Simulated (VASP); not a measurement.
Level of theory: LDA (Ceperley-Alder, Perdew-Zunger), VASP's LDA PAW potentials (set 64) (plane waves; VASP 6.6.1).

Input for VASP

File POSCAR:
```
SiS2
5.9339260
 -0.4645039091   0.7550671974   0.4627197875
  0.4645039091  -0.7550671974   0.4627197875
  0.4645039091   0.7550671974  -0.4627197875
Si S
2 4
Direct
  0.7500000000   0.7500000000   0.0000000000
  0.2500000000   0.2500000000   0.0000000000
  0.8761179821   0.7846779657   0.6607959477
  0.1238820179   0.2153220343   0.3392040523
  0.6238820179   0.2846779657   0.9085599836
  0.3761179821   0.7153220343   0.0914400164
```

### INCAR
```
SYSTEM = SiS2
PREC = Accurate; ENCUT = 400; LREAL = .FALSE.
LASPH = .TRUE.
EDIFF = 1E-7; NELM = 100; ALGO = Normal
ISMEAR = -5
ISIF = 2
LWAVE = .FALSE.; LCHARG = .TRUE.; LORBIT = 11
NEDOS = 601
```

### KPOINTS
```
K-points
0
G
 7 7 7
```

POTCAR, in this order: Si S (LDA.64 set). Program: vasp_std.

What VASP printed:

**OSZICAR**
```
       N       E                     dE             d eps       ncg     rms          rms(c)
DAV:   1     0.139462511676E+03    0.13946E+03   -0.11637E+04  2560   0.110E+03
DAV:   2    -0.241629902244E+02   -0.16363E+03   -0.15742E+03  3652   0.203E+02
DAV:   3    -0.353373420051E+02   -0.11174E+02   -0.11095E+02  3120   0.601E+01
DAV:   4    -0.355936643576E+02   -0.25632E+00   -0.25565E+00  3388   0.103E+01
DAV:   5    -0.355997336194E+02   -0.60693E-02   -0.60669E-02  3136   0.156E+00    0.184E+01
DAV:   6    -0.346314158098E+02    0.96832E+00   -0.15690E+00  3048   0.614E+00    0.105E+01
DAV:   7    -0.344598540184E+02    0.17156E+00   -0.11599E+00  2908   0.527E+00    0.281E+00
DAV:   8    -0.344480177342E+02    0.11836E-01   -0.13634E-01  2996   0.213E+00    0.915E-01
DAV:   9    -0.344480820176E+02   -0.64283E-04   -0.43309E-03  2976   0.401E-01    0.455E-01
DAV:  10    -0.344477619798E+02    0.32004E-03   -0.24730E-03  3052   0.269E-01    0.971E-02
DAV:  11    -0.344477388886E+02    0.23091E-04   -0.21805E-04  2988   0.992E-02    0.741E-02
DAV:  12    -0.344477384330E+02    0.45561E-06   -0.19194E-05  3060   0.258E-02    0.309E-02
DAV:  13    -0.344477411127E+02   -0.26797E-05   -0.78620E-06  2996   0.165E-02    0.452E-02
DAV:  14    -0.344477392073E+02    0.19053E-05   -0.34850E-06  3028   0.114E-02    0.378E-03
DAV:  15    -0.344477392125E+02   -0.51523E-08   -0.62909E-07  2980   0.420E-03
   1 F= -.34447739E+02 E0= -.34447739E+02  d E =0.000000E+00
```

File OUTCAR:
```
------------------------ aborting loop because EDIFF is reached ----------------------------------------
  FORCE on cell =-STRESS in cart. coord.  units (eV):
  Direction    XX          YY          ZZ          XY          YZ          ZX
  --------------------------------------------------------------------------------------
  Total       -0.0076610     -0.0586689     -0.0262237     -0.0000000      0.0000000      0.0000000
  in kB       -0.0904934     -0.6930097     -0.3097601     -0.0000000      0.0000000      0.0000000
  external PRESSURE =      -0.3644211 kB  Pullay stress =       0.0000000 kB
  volume of cell :      135.64
      direct lattice vectors                 reciprocal lattice vectors
    -2.756331823  4.480512875  2.745744977     0.000000000  0.111594367  0.182099942
     2.756331823 -4.480512875  2.745744977     0.181400511  0.000000000  0.182099942
     2.756331823  4.480512875 -2.745744977     0.181400511  0.111594367  0.000000000
 POSITION                                       TOTAL-FORCE (eV/Angst)
 -----------------------------------------------------------------------------------
      0.00000      0.00000      4.11862        -0.000000      0.000000     -0.000000
      0.00000      0.00000      1.37287        -0.000000      0.000000      0.000000
      1.56933      3.37040      2.74574         0.019876     -0.001817      0.000000
      1.18700      1.11011     -0.00000        -0.019876      0.001817      0.000000
      1.56933      5.59062      0.00000         0.019876      0.001817      0.000000
      1.18700     -1.11011      2.74574        -0.019876     -0.001817     -0.000000
 -----------------------------------------------------------------------------------
    total drift:                                0.000000      0.000000     -0.000000
  FREE ENERGIE OF THE ION-ELECTRON SYSTEM (eV)
  ---------------------------------------------------
  free  energy   TOTEN  =       -34.4477392125 eV

  energy  without entropy=      -34.4477392125  energy(sigma->0) =      -34.44773921

 total charge

# of ion       s       p       d       tot
------------------------------------------
    1        0.712   0.885   0.000   1.597
    2        0.712   0.885   0.000   1.597
    3        1.353   2.401   0.000   3.754
    4        1.353   2.401   0.000   3.754
    5        1.353   2.401   0.000   3.754
    6        1.353   2.401   0.000   3.754
--------------------------------------------------
tot          6.836  11.373   0.000  18.209
```
(Selected blocks of OUTCAR.)

The structure comes from a computed database's SiS2 entry (Ibam); how it stands against other phases isn't given here. It was relaxed first, which changed the volume by -13 %.
